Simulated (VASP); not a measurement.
Level of theory: LDA (Ceperley-Alder, Perdew-Zunger), VASP's LDA PAW potentials (set 64) (plane waves; VASP 6.6.1).

Input for VASP

**INCAR**
```
! general
SYSTEM   =  NiSb
PREC     =  Accurate
ENCUT    =  400
LREAL    =  F
LASPH    =  T
ICHARG   =  11

! electronic loop
EDIFF    =  1E-7
NELM     =  100
ALGO     =  Normal
LMAXMIX  =  4

! smearing
ISMEAR   =  0
SIGMA    =  0.05

! output
LWAVE    =  F
LCHARG   =  F
LORBIT   =  11
```

**POSCAR**
```
NiSb
3.8795360
  0.4999999570  -0.8660253697   0.0000000000
  0.4999999570   0.8660253697   0.0000000000
  0.0000000000   0.0000000000   1.2968640340
Ni Sb
2 2
Cart
  0.0000000000   0.0000000000   0.6484320170
  0.0000000000   0.0000000000   1.2968640340
  0.4999999570   0.2886757006   0.3242160085
  0.4999999570  -0.2886757006   0.9726480255
```

**KPOINTS**
```
k-points along high-symmetry lines
10
Line-mode
Reciprocal
  0.000000   0.000000   0.000000 ! GAMMA
 -0.000000   0.500000   0.000000 ! M

 -0.000000   0.500000   0.000000 ! M
 -0.333333   0.666667   0.000000 ! K

 -0.333333   0.666667   0.000000 ! K
  0.000000   0.000000   0.000000 ! GAMMA

  0.000000   0.000000   0.000000 ! GAMMA
  0.000000   0.000000   0.500000 ! A

  0.000000   0.000000   0.500000 ! A
 -0.000000   0.500000   0.500000 ! L

 -0.000000   0.500000   0.500000 ! L
 -0.333333   0.666667   0.500000 ! H

 -0.333333   0.666667   0.500000 ! H
  0.000000   0.000000   0.500000 ! A

 -0.000000   0.500000   0.500000 ! L
 -0.000000   0.500000   0.000000 ! M

 -0.333333   0.666667   0.500000 ! H
 -0.333333   0.666667   0.000000 ! K
```

POTCAR, in this order: Ni Sb (LDA.64 set). Program: vasp_std. Read from the step before: CHGCAR.

What VASP printed:

**OSZICAR**
```
       N       E                     dE             d eps       ncg     rms          rms(c)
DAV:   1     0.149794867020E+03    0.14979E+03   -0.10819E+04  3420   0.136E+03
DAV:   2    -0.160730631425E+02   -0.16587E+03   -0.16129E+03  3477   0.303E+02
DAV:   3    -0.235752471789E+02   -0.75022E+01   -0.72593E+01  4005   0.778E+01
DAV:   4    -0.237612261228E+02   -0.18598E+00   -0.18468E+00  3784   0.115E+01
DAV:   5    -0.237672854620E+02   -0.60593E-02   -0.60578E-02  4201   0.216E+00
DAV:   6    -0.237675415259E+02   -0.25606E-03   -0.25606E-03  4444   0.373E-01
DAV:   7    -0.237675471783E+02   -0.56524E-05   -0.56511E-05  4380   0.461E-02
DAV:   8    -0.237675474110E+02   -0.23273E-06   -0.23278E-06  3144   0.634E-03
DAV:   9    -0.237675474175E+02   -0.64465E-08   -0.64735E-08  2341   0.151E-03
   1 F= -.23767547E+02 E0= -.23766094E+02  d E =-.290745E-02
```

OUTCAR:
```
 val. band max:       10.8396553231   @ k =  -0.0741   0.1481   0.5000

 cond. band min:      10.8527254198   @ k =   0.0000   0.3333   0.0000



 k-point     1 :       0.0000    0.0000    0.0000
  band No.  band energies     occupation
      1      -2.8148      2.00000
      2       2.0381      2.00000
      3       4.0441      2.00000
      4       6.3445      2.00000
      5       6.3445      2.00000
      6       7.1247      2.00000
      7       7.7712      2.00000
      8       7.7712      2.00000
      9       8.2596      2.00000
     10       8.2596      2.00000
     11       9.1046      2.00000
     12       9.1046      2.00000
     13      10.5220      2.00000
     14      11.1394      0.00000
     15      11.1394      0.00000
     16      13.1209      0.00000
     17      13.1209      0.00000
     18      13.7029      0.00000
     19      14.7660      0.00000

 k-point     2 :       0.0000    0.0556    0.0000
  band No.  band energies     occupation
      1      -2.7744      2.00000
      2       2.0340      2.00000
      3       4.0896      2.00000
      4       6.3400      2.00000
      5       6.3538      2.00000
      6       7.1124      2.00000
      7       7.7399      2.00000
      8       7.7542      2.00000
      9       8.2346      2.00000
     10       8.2669      2.00000
     11       9.1024      2.00000
     12       9.1050      2.00000
     13      10.5087      2.00000
     14      10.7943      1.86830
     15      10.9758      0.00029
     16      12.7944      0.00000
     17      13.2744      0.00000
     18      14.2664      0.00000
     19      14.7017      0.00000

 k-point     3 :       0.0000    0.1111    0.0000
  band No.  band energies     occupation
      1      -2.6536      2.00000
      2       2.0187      2.00000
      3       4.2253      2.00000
      4       6.3195      2.00000
      5       6.3811      2.00000
      6       7.0668      2.00000
      7       7.6487      2.00000
      8       7.7065      2.00000
...
```

The density is held fixed in this step, so its total energy and stress have no physical meaning. Unless said otherwise, spin-orbit coupling is left out, though it shifts the bands of the heavy elements here.

The compound is NiSb in the NiAs type structure. It is a metal here: band 14 is filled at some k-points and empty at others. The printed valence band maximum and conduction band minimum are only the levels on either side of the Fermi level at the sampled k-points, not the edges of a gap. It was relaxed first. The run is not spin-polarised, so no magnetic state was tried.
